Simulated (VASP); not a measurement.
A cell of InP (zinc blende) near equilibrium:

```
CELL_PARAMETERS angstrom
      0.00000     2.95152     2.95152
      2.95152     0.00000     2.95152
      2.95152     2.95152     0.00000
ATOMIC_POSITIONS crystal
  In 0.00000 0.00000 0.00000
  P  0.25000 0.25000 0.25000
```

All values below come from r2SCAN meta-GGA, VASP's PBE PAW potentials (set 64) (plane waves; VASP).

Unless said otherwise, spin-orbit coupling is left out, though it shifts the bands of the heavy elements here.

```csv
run,ΔE (meV/atom),σxx,σyy,σzz,"largest shear component, with its sign (GPa)",gap (eV)
as it is,0.0,0.05,0.05,0.05,0.00,1.04
after one change,1.3,0.08,0.08,0.07,-1.04,1.02
```
The atoms keep their fractional coordinates and aren't relaxed after the change, which makes the crystal stiffer against shear than with relaxed atoms. Stress is in GPa, positive when the cell is compressed; gaps are those on the k-mesh, and 0.00 means metallic.

**Question.** Which change was made?
A. biaxial strain of +1.5 % in the xz plane
B. isotropic strain of +1.0 %
C. uniaxial strain of -0.5 % along y
D. shear strain γ_xy = +1.5 %

**Answer.** D, shear strain γ_xy = +1.5 %

The compound is InP in the zinc blende structure.
